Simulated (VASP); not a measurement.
# CrB (Fm-3m) in VASP: single point with PBE

Aim: the single point of CrB with PBE.

Everything below comes from runs of VASP 6.6.1. Logs are shortened: lines on timing, memory, paths and dates and some standing lists are left out, and cuts for length are marked.

## (1) The cell of the first run

The structure is cubic, space group Fm-3m (No. 225). The conventional cell has a = 4.159 Å, b = 4.159 Å, c = 4.159 Å, α = 90.00°, β = 90.00°, γ = 90.00°. Within 2.8 Å of Cr (site symmetry m-3m) lie 6 B at 2.08 Å. Within 2.8 Å of B (site symmetry m-3m) lie 6 Cr at 2.08 Å.

## (2) Single point, PBE, collinear spin, zero start

Contents of INCAR:

```
PREC = Accurate
ENCUT = 500
EDIFF = 1E-6
ISMEAR = -1
SIGMA = 0.05
LREAL = False
LASPH = True
NELM = 200
ALGO = Normal
ISIF = 2
LWAVE = False
LCHARG = False
ISPIN = 2
MAGMOM = 0 0
LORBIT = 11
NUPDOWN = 0.0
LMAXMIX = 4
GGA = PE
NBANDS = 18
GGA_COMPAT = False
```

Contents of KPOINTS:

```
Automatic mesh
0
Gamma
  9 9 9
```

Contents of POSCAR:

```
CrB
1.0
    0.0000000000      2.0796800000      2.0796800000
    2.0796800000      0.0000000000      2.0796800000
    2.0796800000      2.0796800000      0.0000000000
Cr B
1 1
Direct
    0.5000000000      0.5000000000      0.5000000000
    0.0000000000      0.0000000000      0.0000000000
```

Potentials or basis: VASP PAW PBE potentials, release 64 (Cr_pv, B).

The run is started by

```
$ cat potpaw_PBE.64/Cr_pv/POTCAR potpaw_PBE.64/B/POTCAR > POTCAR
$ mpirun -np 1 vasp_std > vasp.out
```

OUTCAR:

```text
PREC = Accurate
   ENCUT = 500
   EDIFF = 1E-6
   ISMEAR = -1
   LREAL = False
   LASPH = True
   NELM = 200
   ISIF = 2
   ISPIN = 2
   LORBIT = 11
   NUPDOWN = 0.0
   GGA = PE

 ion  position               nearest neighbor table
   1  0.500  0.500  0.500-   2 2.08   2 2.08   2 2.08   2 2.08   2 2.08   2 2.08
   2  0.000  0.000  0.000-   1 2.08   1 2.08   1 2.08   1 2.08   1 2.08   1 2.08

  LATTYP: Found a face centered cubic cell.
 ALAT       =     4.1593600000

  Lattice vectors:

 A1 = (   0.0000000000,   2.0796800000,   2.0796800000)
 A2 = (   2.0796800000,   0.0000000000,   2.0796800000)
 A3 = (   2.0796800000,   2.0796800000,   0.0000000000)

Analysis of symmetry for initial positions (statically):
=====================================================================
 Subroutine PRICEL returns:
 Original cell was already a primitive cell.

 Routine SETGRP: Setting up the symmetry group for a
 face centered cubic supercell.

 Subroutine GETGRP returns: Found 48 space group operations
 (whereof 48 operations were pure point group operations)
 out of a pool of 48 trial point group operations.

The static configuration has the point symmetry O_h .

Analysis of symmetry for dynamics (positions and initial velocities):
=====================================================================
 Subroutine PRICEL returns:
 Original cell was already a primitive cell.

 Routine SETGRP: Setting up the symmetry group for a
 face centered cubic supercell.

 Subroutine GETGRP returns: Found 48 space group operations
 (whereof 48 operations were pure point group operations)
 out of a pool of 48 trial point group operations.

The dynamic configuration has the point symmetry O_h .

Analysis of structural, dynamic, and magnetic symmetry:
=====================================================================
 Subroutine PRICEL returns:
 Original cell was already a primitive cell.

 Routine SETGRP: Setting up the symmetry group for a
 face centered cubic supercell.

 Subroutine GETGRP returns: Found 48 space group operations
 (whereof 48 operations were pure point group operations)
 out of a pool of 48 trial point group operations.

The overall configuration has the point symmetry O_h .

 Subroutine INISYM returns: Found 48 space group operations
 (whereof 48 operations are pure point group operations),
 and found     1 'primitive' translations

----------------------------------------------------------------------------------------

                                     Primitive cell

  volume of cell :      17.9895

  direct lattice vectors                    reciprocal lattice vectors
     0.000000000  2.079680000  2.079680000    -0.240421603  0.240421603  0.240421603
     2.079680000  0.000000000  2.079680000     0.240421603 -0.240421603  0.240421603
     2.079680000  2.079680000  0.000000000     0.240421603  0.240421603 -0.240421603

  length of vectors
     2.941111661  2.941111661  2.941111661     0.416422432  0.416422432  0.416422432

  position of ions in fractional coordinates (direct lattice)
     0.500000000  0.500000000  0.500000000
     0.000000000  0.000000000  0.000000000

  ion indices of the primitive-cell ions
   primitive index   ion index
                 1           1
                 2           2

----------------------------------------------------------------------------------------

 KPOINTS: Automatic mesh

Automatic generation of k-mesh.
 Grid dimensions read from file:
 generate k-points for:    9    9    9

 Generating k-lattice:

  Cartesian coordinates                     Fractional coordinates (reciprocal lattice)
    -0.026713511  0.026713511  0.026713511     0.111111111  0.000000000  0.000000000
     0.026713511 -0.026713511  0.026713511     0.000000000  0.111111111  0.000000000
     0.026713511  0.026713511 -0.026713511     0.000000000  0.000000000  0.111111111

  Length of vectors
     0.046269159  0.046269159  0.046269159

  Shift w.r.t. Gamma in fractional coordinates (k-lattice)
     0.000000000  0.000000000  0.000000000

 Subroutine IBZKPT returns following result:
 ===========================================

 Found     35 irreducible k-points:

 Following reciprocal coordinates:
            Coordinates               Weight
  0.000000  0.000000  0.000000      1.000000
  0.111111  0.000000  0.000000      8.000000
  0.222222  0.000000  0.000000      8.000000
  0.333333  0.000000  0.000000      8.000000
  0.444444  0.000000  0.000000      8.000000
  0.111111  0.111111  0.000000      6.000000
[... 16 lines left out ...]
 -0.333333  0.333333  0.000000     12.000000
  0.444444  0.444444  0.000000      6.000000
 [... further k-points ...]
   k-points           NKPTS =     35   k-points in BZ     NKDIM =     35   number of bands    NBANDS=     18
   number of dos      NEDOS =    301   number of ions     NIONS =      2
   total plane-waves  NPLWV =  13824
   dimension x,y,z NGX =    24 NGY =   24 NGZ =   24
   dimension x,y,z NGXF=    48 NGYF=   48 NGZF=   48
   ions per type =               1   1
   NGX,Y,Z   is equivalent  to a cutoff of  13.57, 13.57, 13.57 a.u.
   NGXF,Y,Z  is equivalent  to a cutoff of  27.13, 27.13, 27.13 a.u.
 SYSTEM =  unknown system
   PREC   = accura    normal or accurate (medium, high low for compatibility)
   ISTART =      0    job   : 0-new  1-cont  2-samecut
   ICHARG =      2    charge: 1-file 2-atom 10-const
   ISPIN  =      2    spin polarized calculation?
   LNONCOLLINEAR =      F non collinear calculations
   LSORBIT =      F    spin-orbit coupling
   LASPH  =      T    aspherical Exc in radial PAW
   ENCUT  =  500.0 eV  36.75 Ry    6.06 a.u.   5.36  5.36  5.36*2*pi/ulx,y,z
   NELM   =    200;   NELMIN=  2; NELMDL= -5     # of ELM steps
   EDIFF  = 0.1E-05   stopping-criterion for ELM
   LREAL  =      F    real-space projection
   EDIFFG = 0.1E-04   stopping-criterion for IOM
   NSW    =      0    number of steps for IOM
   IBRION =     -1    ionic relax: 0-MD 1-quasi-New 2-CG
   NFREE  =      0    steps in history (QN), initial steepest desc. (CG)
   ISIF   =      2    stress and relaxation
   ISYM   =      2    0-nonsym 1-usesym 2-fastsym
   POTIM  = 0.5000    time-step for ionic-motion
   TEBEG  =    0.0;   TEEND  =   0.0 temperature during run
   PSTRESS=    0.0 pullay stress
   NELECT =      15.0000    total number of electrons
   NUPDOWN=       0.0000    fix difference up-down
   EMIN   =  10.00;   EMAX   =-10.00  energy-range for DOS
   EFERMI =   0.00;   METHOD = LEGACY
   ISMEAR =    -1;   SIGMA  =   0.05  broadening in eV -4-tet -1-fermi 0-gaus
   EFERMI_NEDOS =   21; number of points for ismear=-14 and -15
   IALGO  =     38    algorithm
   IMIX   =      4    mixing-type and parameters
     AMIX     =   0.40;   BMIX     =  1.00
     AMIX_MAG =   1.60;   BMIX_MAG =  1.00
  volume/ion in A,a.u.               =       8.99        60.70
  Fermi-wavevector in a.u.,A,eV,Ry     =   1.540868  2.911818 32.303957  2.374274
  Thomas-Fermi vector in A             =   2.646894
   LORBIT       =     11    0 simple, 1 ext, 2 COOP (PROOUT), +10 PAW based schemes
   GGA     = PE    functional components
   LHFCALC =     F    Hartree Fock is set to
   AEXX    =    0.0000 exact exchange contribution
   IVDW    =     0    specifies the selected vdW correction
   LEPSILON=     F    determine dielectric tensor
   LRPA    =     F    only Hartree local field effects (RPA)
 spin polarized calculation
  energy-cutoff  :      500.00
  volume of cell :       17.99
 maximum number of plane-waves:       469
 NGX is ok and might be reduce to    24
   NGX = 11   NGY = 11   NGZ = 11

 number of electron      15.0000003 magnetization      -0.0000000

 number of electron      15.0000003 magnetization       0.0000000

 Free energy of the ion-electron system (eV)
  ---------------------------------------------------
  ext. energy  EPLUGINS =         0.00000000
  ---------------------------------------------------
  free energy    TOTEN  =       -16.36399180 eV

  energy without entropy =      -16.35174127  energy(sigma->0) =      -16.35786654

 E-fermi :   9.8906     XC(G=0): -13.2140

 val. band max:        9.8691640778   @ k =   0.4444   0.2222   0.0000
 cond. band min:       9.9180524261   @ k =  -0.3333   0.1111   0.0000
 fundamental gap:      0.0488883483
 Fermi energy:         9.8905638393

 spin component 1

 k-point     1 :       0.0000    0.0000    0.0000
  band No.  band energies     occupation
      1     -33.4182      1.00000
      2     -33.4182      1.00000
      3     -33.4182      1.00000
      4      -1.9442      1.00000
      5       8.5734      1.00000
      6       8.5734      1.00000
[... 10 lines left out ...]
     17      28.9904      0.00000
     18      28.9904      0.00000
[... 463 lines left out ...]
 k-point    24 :       0.4444    0.4444    0.0000
  band No.  band energies     occupation
      1     -33.6445      1.00000
      2     -33.5077      1.00000
      3     -33.5076      1.00000
      4       2.0171      1.00000
      5       5.5896      1.00000
      6       6.6514      1.00000
[... 10 lines left out ...]
     17      33.0965      0.00000
     18      33.0965      0.00000

 [... further k-points ...]

 spin component 2

 k-point     1 :       0.0000    0.0000    0.0000
  band No.  band energies     occupation
      1     -33.4182      1.00000
      2     -33.4182      1.00000
      3     -33.4182      1.00000
      4      -1.9442      1.00000
      5       8.5734      1.00000
      6       8.5734      1.00000
[... 10 lines left out ...]
     17      28.9904      0.00000
     18      28.9904      0.00000
[... 463 lines left out ...]
 k-point    24 :       0.4444    0.4444    0.0000
  band No.  band energies     occupation
      1     -33.6445      1.00000
      2     -33.5076      1.00000
      3     -33.5076      1.00000
      4       2.0171      1.00000
      5       5.5896      1.00000
      6       6.6514      1.00000
[... 10 lines left out ...]
     17      33.0966      0.00000
     18      33.0966      0.00000

 [... further k-points ...]

------------------------ aborting loop because EDIFF is reached ----------------------------------------

  FORCE on cell =-STRESS in cart. coord.  units (eV):
  Direction    XX          YY          ZZ          XY          YZ          ZX
  --------------------------------------------------------------------------------------
  -------------------------------------------------------------------------------------
  Total       -0.0358342     -0.0358342     -0.0358342      0.0000000      0.0000000      0.0000000
  in kB       -3.1914514     -3.1914514     -3.1914514      0.0000000      0.0000000      0.0000000
  external PRESSURE =      -3.1914514 kB  Pullay stress =       0.0000000 kB

 VOLUME and BASIS-vectors are now :
 -----------------------------------------------------------------------------
  energy-cutoff  :      500.00
  volume of cell :       17.99
      direct lattice vectors                 reciprocal lattice vectors
     0.000000000  2.079680000  2.079680000    -0.240421603  0.240421603  0.240421603
     2.079680000  0.000000000  2.079680000     0.240421603 -0.240421603  0.240421603
     2.079680000  2.079680000  0.000000000     0.240421603  0.240421603 -0.240421603

 POSITION                                       TOTAL-FORCE (eV/Angst)
 -----------------------------------------------------------------------------------
      2.07968      2.07968      2.07968         0.000000      0.000000      0.000000
      0.00000      0.00000      0.00000        -0.000000     -0.000000     -0.000000
 -----------------------------------------------------------------------------------
    total drift:                               -0.000000     -0.000000      0.000000

  FREE ENERGIE OF THE ION-ELECTRON SYSTEM (eV)
  ---------------------------------------------------
  free  energy   TOTEN  =       -16.3639917965 eV

  energy  without entropy=      -16.3517412739  energy(sigma->0) =      -16.35786654

 total charge

# of ion       s       p       d       tot
------------------------------------------
    1        0.344   6.422   4.391  11.157
    2        0.780   1.158   0.000   1.938
--------------------------------------------------
tot          1.123   7.581   4.391  13.095

 magnetization (x)

# of ion       s       p       d       tot
------------------------------------------
    1       -0.000  -0.000   0.000   0.000
    2        0.000   0.000   0.000   0.000
--------------------------------------------------
tot          0.000   0.000   0.000   0.000
```

It took 15 s on 1 thread of Intel Xeon 8481C, shared host; peak memory 0.16 GiB.

Results:

```yaml
Free_energy: -16.3640 eV
Pressure: -0.3 GPa
Net_moment: 0.00 μB per cell
Valence_electrons_inside_the_program's_atomic_spheres: Cr 11.16; B 1.94
```

Caveat: the total moment is fixed, so each spin has its own Fermi level.
